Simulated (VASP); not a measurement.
**AgTe4Au: structure and properties in VASP**

Wanted: the relaxed cell of AgTe4Au and its properties. The steps: full relaxation (PBEsol), second relaxation, single point with fields (PBEsol), band structure (PBEsol), total and projected DOS (PBEsol), zone-centre phonons (PBEsol), volume scan with PBEsol and fit for PBEsol. The start is a cell from a database of measured crystal structures.

Main program and level: VASP 6.6.1; PBEsol; plane waves and PAW (Ag, Te, Au).

**1. The structure**

Before any relaxation, the start is as follows. The structure is monoclinic, space group P2/c (No. 13). Conventional cell: a = 8.864 Å, b = 4.478 Å, c = 10.178 Å, α = 90.00°, β = 124.44°, γ = 90.00°. Nearest to Ag lie 6 Te at 2.74 to 3.23 Å. Nearest to Te lie 1 Au at 2.68 Å and 1 Te at 2.82 Å and 2 Ag at 2.93 to 3.23 Å. Nearest to Te lie 2 Au at 2.69 to 3.33 Å and 1 Ag at 2.74 Å and 1 Te at 2.82 Å. Nearest to Au lie 6 Te at 2.68 to 3.33 Å. Farther neighbours and most contacts between anions are not listed.

As a file:

```xyz
12
Lattice="8.8636 0.0000 0.0000 0.0000 4.4780 0.0000 -5.7566 0.0000 8.3934" Properties=species:S:1:pos:R:3 pbc="T T T"
Ag    2.9927    2.3205    2.0983
Ag    0.1143    2.1575    6.2950
Te    2.1810    0.1245    5.8846
Te   -1.9523    0.1245    6.7055
Te    0.9260    4.3535    2.5088
Te    5.0593    4.3535    1.6879
Te   -3.8008    1.8114    8.0115
Te    4.0295    1.8114    4.5786
Te    6.9078    2.6666    0.3819
Te   -0.9225    2.6666    3.8148
Au    0.0000    0.0000    0.0000
Au   -2.8783    0.0000    4.1967
```

**2. Full relaxation (PBEsol)**

The start need not lie at this functional's minimum. ISIF = 3 frees volume, shape and positions, and EDIFFG sets the threshold on forces and stress at which the search stops. PBEsol restores the gradient expansion of exchange and is tuned for the cells of solids.

Input file INCAR:

```
SYSTEM = AgTe4Au
PREC = Accurate
ENCUT = 400
EDIFF = 1E-06
NELM = 100
ISMEAR = 0
SIGMA = 0.05
LREAL = .FALSE.
ALGO = Normal
GGA = PS
NBANDS = 58
LASPH = .TRUE.
LORBIT = 11
LWAVE = .FALSE.
LCHARG = .FALSE.
KPAR = 4
NCORE = 2
IBRION = 2
NSW = 60
ISIF = 3
EDIFFG = -0.01
```

Input file POSCAR:

```
AgTe4Au
1.0
    8.8636065862      0.0000000000      0.0000000000
    0.0000000000      4.4780000000      0.0000000000
   -5.7566107065      0.0000000000      8.3933948200
Ag Te Au
2 8 2
Direct
    0.5000000000      0.5182000000      0.2500000000
    0.5000000000      0.4818000000      0.7500000000
    0.7014000000      0.0278000000      0.7011000000
    0.2986000000      0.0278000000      0.7989000000
    0.2986000000      0.9722000000      0.2989000000
    0.7014000000      0.9722000000      0.2011000000
    0.1911000000      0.4045000000      0.9545000000
    0.8089000000      0.4045000000      0.5455000000
    0.8089000000      0.5955000000      0.0455000000
    0.1911000000      0.5955000000      0.4545000000
    0.0000000000      0.0000000000      0.0000000000
    0.0000000000      0.0000000000      0.5000000000
```

Input file KPOINTS:

```
Automatic mesh
0
Gamma
3 5 3
0 0 0
```

Potentials, in the order of the species: Ag, Te and Au (PBE family, release 64).

Started as:

```
> mpirun -np 8 vasp_std
```

The log of the run:

```text
[banner, memory and clock lines left out]
running    8 mpi-ranks, on    1 nodes
 distrk:  each k-point on    2 cores,    4 groups
 distr:  one band on    2 cores,    1 groups

 POSCAR found type information on POSCAR AgTeAu
 POSCAR found :  3 types and      12 ions
|                                                                             |
|               ----> ADVICE to this user running VASP <----                  |
|                                                                             |
|     You enforced a specific xc type in the INCAR file but a different       |
|     [... a line on the potential file left out ...]
|     I HOPE YOU KNOW WHAT YOU ARE DOING!                                     |
|                                                                             |

 LDA part: xc-table for (Slater+PW92), standard interpolation
 POSCAR, INCAR and KPOINTS ok, starting setup
 FFT: planning ... GRIDC
 FFT: planning ... GRID_SOFT
 FFT: planning ... GRID
 WAVECAR not read
 entering main loop
       N       E                     dE             d eps       ncg     rms          rms(c)
DAV:   1     0.440569351919E+03    0.44057E+03   -0.33094E+04  1740   0.110E+03
DAV:   2    -0.161461473384E+02   -0.45672E+03   -0.43930E+03  2030   0.222E+02
DAV:   3    -0.450917422352E+02   -0.28946E+02   -0.28274E+02  2040   0.539E+01
DAV:   4    -0.457580227696E+02   -0.66628E+00   -0.66347E+00  2072   0.869E+00
DAV:   5    -0.457685883863E+02   -0.10566E-01   -0.10559E-01  2070   0.120E+00    0.234E+01
DAV:   6    -0.435917470552E+02    0.21768E+01   -0.12495E+01  1804   0.238E+01    0.191E+01
DAV:   7    -0.434768277793E+02    0.11492E+00   -0.15856E+00  1832   0.716E+00    0.791E+00
DAV:   8    -0.434453620256E+02    0.31466E-01   -0.22994E-01  1920   0.224E+00    0.232E+00
DAV:   9    -0.434312436076E+02    0.14118E-01   -0.70382E-02  1922   0.184E+00    0.394E-01
DAV:  10    -0.434316194167E+02   -0.37581E-03   -0.61436E-03  1994   0.337E-01    0.190E-01
DAV:  11    -0.434316204224E+02   -0.10057E-05   -0.40443E-04  1994   0.102E-01    0.736E-02
DAV:  12    -0.434316170934E+02    0.33290E-05   -0.47747E-05  1946   0.541E-02    0.198E-02
DAV:  13    -0.434316174457E+02   -0.35234E-06   -0.69905E-06  1860   0.127E-02
   1 F= -.43431617E+02 E0= -.43429934E+02  d E =-.434316E+02
 curvature:   0.00 expect dE= 0.000E+00 dE for cont linesearch  0.000E+00
 trial: gam= 0.00000 g(F)=  0.205E-01 g(S)=  0.175E-01 ort = 0.000E+00 (trialstep = 0.100E+01)
 search vector abs. value=  0.380E-01
 bond charge predicted
       N       E                     dE             d eps       ncg     rms          rms(c)
DAV:   1    -0.435958049506E+02   -0.16419E+00   -0.31422E+00  1774   0.885E+00    0.261E+00
DAV:   2    -0.434683765089E+02    0.12743E+00   -0.52845E-01  1798   0.526E+00    0.112E+00
DAV:   3    -0.434621515740E+02    0.62249E-02   -0.35024E-02  1922   0.794E-01    0.691E-01
DAV:   4    -0.434586768877E+02    0.34747E-02   -0.50815E-03  1786   0.293E-01    0.374E-01
DAV:   5    -0.434573928645E+02    0.12840E-02   -0.42568E-03  1904   0.207E-01    0.274E-01
DAV:   6    -0.434574327352E+02   -0.39871E-04   -0.27680E-04  1902   0.842E-02    0.254E-01
DAV:   7    -0.434574268571E+02    0.58781E-05   -0.21228E-05  2066   0.262E-02    0.150E-01
DAV:   8    -0.434573963687E+02    0.30488E-04   -0.94598E-05  1774   0.601E-02    0.130E-02
DAV:   9    -0.434573985089E+02   -0.21402E-05   -0.17493E-05  1900   0.158E-02    0.252E-02
DAV:  10    -0.434573990142E+02   -0.50531E-06   -0.20255E-07   950   0.240E-03
   2 F= -.43457399E+02 E0= -.43455661E+02  d E =-.257816E-01
[... from here on, the cycles between the ionic steps are left out ...]
   3 F= -.43460898E+02 E0= -.43459114E+02  d E =-.292807E-01
   4 F= -.43477496E+02 E0= -.43475567E+02  d E =-.165980E-01
   5 F= -.43501267E+02 E0= -.43499131E+02  d E =-.403688E-01
   6 F= -.43501676E+02 E0= -.43499500E+02  d E =-.407775E-01
   7 F= -.43508083E+02 E0= -.43505822E+02  d E =-.640686E-02
   8 F= -.43519419E+02 E0= -.43516550E+02  d E =-.177431E-01
   9 F= -.43520596E+02 E0= -.43517362E+02  d E =-.189205E-01
  10 F= -.43525652E+02 E0= -.43522294E+02  d E =-.505599E-02
  11 F= -.43526933E+02 E0= -.43523522E+02  d E =-.633664E-02
  12 F= -.43527042E+02 E0= -.43523634E+02  d E =-.644633E-02
  13 F= -.43528533E+02 E0= -.43525156E+02  d E =-.149064E-02
  14 F= -.43528968E+02 E0= -.43525682E+02  d E =-.192535E-02
  15 F= -.43529053E+02 E0= -.43525735E+02  d E =-.201025E-02
  16 F= -.43530392E+02 E0= -.43527095E+02  d E =-.133940E-02
  17 F= -.43530798E+02 E0= -.43527624E+02  d E =-.174528E-02
  18 F= -.43530826E+02 E0= -.43527621E+02  d E =-.177282E-02
  19 F= -.43531051E+02 E0= -.43527865E+02  d E =-.225819E-03
  20 F= -.43531273E+02 E0= -.43528144E+02  d E =-.447033E-03
  21 F= -.43531383E+02 E0= -.43528269E+02  d E =-.110707E-03
  22 F= -.43531629E+02 E0= -.43528556E+02  d E =-.356946E-03
  23 F= -.43531722E+02 E0= -.43528733E+02  d E =-.449454E-03
  24 F= -.43531751E+02 E0= -.43528738E+02  d E =-.478572E-03
  25 F= -.43531834E+02 E0= -.43528827E+02  d E =-.833753E-04
  26 F= -.43531930E+02 E0= -.43528941E+02  d E =-.179041E-03
  27 F= -.43532020E+02 E0= -.43529026E+02  d E =-.900532E-04
 ZBRENT: can't locate minimum, use default step
 trial-energy change:   -0.000090  1 .order   -0.000090   -0.000102   -0.000079
 step:   2.1177(harm=  2.3321)  dis= 0.00326  next Energy=   -43.532155 (dE=-0.225E-03)
 bond charge predicted
       N       E                     dE             d eps       ncg     rms          rms(c)
DAV:   1    -0.435322620731E+02   -0.24120E-03   -0.89627E-02  1752   0.104E+00    0.117E-01
DAV:   2    -0.435322179852E+02    0.44088E-04   -0.17347E-03  1964   0.202E-01    0.588E-02
DAV:   3    -0.435321806927E+02    0.37292E-04   -0.78340E-05  1954   0.452E-02    0.355E-02
DAV:   4    -0.435321640256E+02    0.16667E-04   -0.15131E-05  1936   0.187E-02    0.175E-02
DAV:   5    -0.435321599356E+02    0.40900E-05   -0.56554E-06  1690   0.117E-02    0.687E-03
DAV:   6    -0.435321598817E+02    0.53972E-07   -0.45572E-07   922   0.384E-03
  28 F= -.43532160E+02 E0= -.43529155E+02  d E =-.229717E-03
 curvature:  -2.85 expect dE=-0.197E-03 dE for cont linesearch -0.299E-05
 trial: gam= 0.16231 g(F)=  0.165E-04 g(S)=  0.525E-04 ort = 0.224E-04 (trialstep = 0.847E+00)
 search vector abs. value=  0.889E-04
 reached required accuracy - stopping structural energy minimisation
```

It took 9.4 min on 8 MPI ranks of Intel Xeon 6975P-C (Granite Rapids), shared host; peak memory 2.6 GiB.

The logs omit lines about the potential files and the build; timing stands in the text.

OUTCAR, selected parts (step 2):

```text
ion  position               nearest neighbor table
   1  0.500  0.518  0.250-   7 2.74   8 2.74   5 2.93   6 2.93   5 3.23   6 3.23
   2  0.500  0.482  0.750-   9 2.74  10 2.74   3 2.93   4 2.93   3 3.23   4 3.23
   3  0.701  0.028  0.701-  11 2.68   8 2.82   2 2.93   2 3.23   8 3.59   5 3.61   9 3.63
   4  0.299  0.028  0.799-  12 2.68   7 2.82   2 2.93   2 3.23   7 3.59   6 3.61  10 3.63
   5  0.299  0.972  0.299-  11 2.68  10 2.82   1 2.93   1 3.23  10 3.59   3 3.61   7 3.63
   6  0.701  0.972  0.201-  12 2.68   9 2.82   1 2.93   1 3.23   9 3.59   4 3.61   8 3.63
   7  0.191  0.404  0.955-  11 2.69   1 2.74   4 2.82  11 3.33   8 3.59   4 3.59   5 3.63
   8  0.809  0.404  0.545-  12 2.69   1 2.74   3 2.82  12 3.33   7 3.59   3 3.59   6 3.63
   9  0.809  0.596  0.045-  11 2.69   2 2.74   6 2.82  11 3.33  10 3.59   6 3.59   3 3.63
  10  0.191  0.596  0.455-  12 2.69   2 2.74   5 2.82  12 3.33   9 3.59   5 3.59   4 3.63
  11  0.000  0.000  0.000-   3 2.68   5 2.68   7 2.69   9 2.69   9 3.33   7 3.33
  12  0.000  0.000  0.500-   4 2.68   6 2.68   8 2.69  10 2.69  10 3.33   8 3.33

  LATTYP: Found a simple monoclinic cell.
 ALAT       =     8.8636065862
 B/A-ratio  =     0.5052119537
 C/A-ratio  =     1.0097469820
 COS(beta)  =    -0.3471503776

 Subroutine GETGRP returns: Found  4 space group operations
 (whereof  2 operations were pure point group operations)

The static configuration has the point symmetry S_2 .
 The point group associated with its full space group is C_2h.

 Found     15 irreducible k-points:

   k-points           NKPTS =     15   k-points in BZ     NKDIM =     15   number of bands    NBANDS=     58

   dimension x,y,z NGX =    60 NGY =   30 NGZ =   70
   dimension x,y,z NGXF=   120 NGYF=   60 NGZF=  140

   ENCUT  =  400.0 eV  29.40 Ry    5.42 a.u.  14.45  7.30 16.60*2*pi/ulx,y,z

   NELECT =      92.0000    total number of electrons

 k-points in reciprocal lattice and weights: Automatic mesh
   0.00000000  0.00000000  0.00000000       0.022
   0.33333333  0.00000000 -0.00000000       0.044
   0.00000000  0.20000000  0.00000000       0.044
   0.33333333  0.20000000 -0.00000000       0.089
   0.00000000  0.40000000  0.00000000       0.044
   0.33333333  0.40000000 -0.00000000       0.089
   0.00000000  0.00000000  0.33333333       0.044
   0.33333333  0.00000000  0.33333333       0.044
  -0.33333333  0.00000000  0.33333333       0.044
[...]
0.33333333  0.40000000  0.33333333       0.089
  -0.33333333  0.40000000  0.33333333       0.089

 average (electrostatic) potential at core
       1 -72.0042       2 -72.0042       3 -87.5056       4 -87.5056       5 -87.5056
       6 -87.5056       7 -87.5766       8 -87.5766       9 -87.5766      10 -87.5766
      11 -66.9807      12 -66.9807

 E-fermi :   7.1345

 k-point     1 :       0.0000    0.0000    0.0000
  band No.  band energies     occupation
    ...
     42       6.0663      2.00000
     43       6.2915      2.00000
     44       6.4555      2.00000
     45       6.5877      2.00000
     46       6.5907      2.00000
     47       7.3136      0.00000
     48       7.3717      0.00000
     49       7.5512      0.00000
     50       7.9896      0.00000
     51       8.5807      0.00000
    ...

 k-point     2 :       0.3333    0.0000   -0.0000
  band No.  band energies     occupation
    ...
     42       6.0651      2.00000
     43       6.0828      2.00000
     44       6.3664      2.00000
     45       6.4520      2.00000
     46       6.7777      2.00000
     47       7.6537      0.00000
     48       7.8879      0.00000
     49       8.2101      0.00000
     50       8.2700      0.00000
     51       8.6746      0.00000
    ...

 k-point     3 :       0.0000    0.2000    0.0000
  band No.  band energies     occupation
    ...
     42       5.3648      2.00000
     43       5.4318      2.00000
     44       6.4703      2.00000
     45       6.5228      2.00000
     46       6.9823      1.99998
     47       7.5136      0.00000
     48       7.8225      0.00000
     49       7.8335      0.00000
     50       8.3831      0.00000
     51       8.4570      0.00000
    ...

  Total       -0.0744924     -0.0728964      0.0006451      0.0000000      0.0000000      0.0331350
  in kB       -0.3741661     -0.3661494      0.0032405      0.0000000      0.0000000      0.1664330
  external PRESSURE =      -0.2456917 kB  Pullay stress =       0.0000000 kB

  energy-cutoff  :      400.00
  volume of cell :      318.98
      direct lattice vectors                 reciprocal lattice vectors
     8.845703244  0.000000000 -0.025073694     0.113270154  0.000000000  0.077937181
     0.000000000  4.309457200  0.000000000     0.000000000  0.232047786  0.000000000
    -5.768729140  0.000000000  8.383993759     0.000338753  0.000000000  0.119507982

 POSITION                                       TOTAL-FORCE (eV/Angst)
 -----------------------------------------------------------------------------------
      2.98067      2.18654      2.08346        -0.000000     -0.001563      0.000000
      0.09630      2.12291      6.27546        -0.000000      0.001563     -0.000000
      2.09719      0.07686      5.86316        -0.003702      0.005361      0.002983
     -1.90458      0.07686      6.68776         0.003702      0.005361     -0.002983
      0.97979      4.23260      2.49576         0.003702     -0.005361     -0.002983
      4.98155      4.23260      1.67116        -0.003702     -0.005361      0.002983
     -3.82095      1.86029      7.95501        -0.004467     -0.002140      0.002941
      4.01356      1.86029      4.59590         0.004467     -0.002140     -0.002941
      6.89792      2.44916      0.40391         0.004467      0.002140     -0.002941
     -0.93658      2.44916      3.76302        -0.004467      0.002140      0.002941
      8.84570      0.00000     -0.02507        -0.000000      0.000000      0.000000
      5.96134      0.00000      4.16692        -0.000000      0.000000      0.000000
 -----------------------------------------------------------------------------------
    total drift:                               -0.000000     -0.000000      0.000000

  FREE ENERGIE OF THE ION-ELECTRON SYSTEM (eV)
  ---------------------------------------------------
  free  energy   TOTEN  =       -43.5321598817 eV

  energy  without entropy=      -43.5261504401  energy(sigma->0) =      -43.52915516

 reached required accuracy - stopping structural energy minimisation

 total charge
# of ion       s       p       d       tot
------------------------------------------
    1        0.405   0.323   9.147   9.875
    2        0.405   0.323   9.147   9.875
    3        1.412   1.845   0.051   3.308
    4        1.412   1.845   0.051   3.308
    5        1.412   1.845   0.051   3.308
    6        1.412   1.845   0.051   3.308
    7        1.417   1.831   0.054   3.302
    8        1.417   1.831   0.054   3.302
    9        1.417   1.831   0.054   3.302
   10        1.417   1.831   0.054   3.302
   11        0.627   0.413   8.666   9.707
   12        0.627   0.413   8.666   9.707
--------------------------------------------------
tot         13.381  16.178  36.047  65.605

[... 3 further parts left out ...]
```

CONTCAR:

```
AgTe4Au
   1.00000000000000
     8.8457032443898189    0.0000000000000000   -0.0250736939877060
     0.0000000000000000    4.3094571998737656    0.0000000000000000
    -5.7687291399220211    0.0000000000000000    8.3839937594427010
  Ag              Te              Au
     2     8     2
Direct
     0.5000000000000000    0.5073822966147713    0.2500000000000000
     0.5000000000000000    0.4926177033852291    0.7500000000000000
     0.6945067260983081    0.0178348542143229    0.7014045548060905
     0.3054932739016922    0.0178348542143229    0.7985954451939095
     0.3054932739016922    0.9821651457856773    0.2985954451939091
     0.6945067260983081    0.9821651457856773    0.2014045548060907
     0.1871921069533664    0.4316771705463482    0.9493932398785488
     0.8128078930466335    0.4316771705463482    0.5506067601214512
     0.8128078930466335    0.5683228294536520    0.0506067601214514
     0.1871921069533664    0.5683228294536520    0.4493932398785485
     1.0000000000000000    0.0000000000000000    0.0000000000000000
     1.0000000000000000    0.0000000000000000    0.5000000000000000
```

The k-mesh is coarse for a metal. The PAW data sets were made with PBE, which is usual practice but a small mismatch for other functionals. The run keeps the 4 symmetry operations of its start, so it cannot find a distortion of lower symmetry.

(Part 1 of 8 ends here.)

[Lines on the potential files, build, host, timing and source positions are cut from VASP's logs without a mark.]

[Logs are printed without paths, hosts, clocks, repeated set-up lines and the standing remarks that a program may print on its own settings, such as how far it seeks lower states.]

[Hosts, paths, dates, database ids (printed as entryN), source tags and the programs' standing remarks are cut or masked in the printed files.]

[A measured line is paired with the nearest computed mode of its activity, which favours agreement.]

[In band tables of VASP the shares of atoms and orbitals are scaled to a sum of 1 inside the atoms' spheres.]
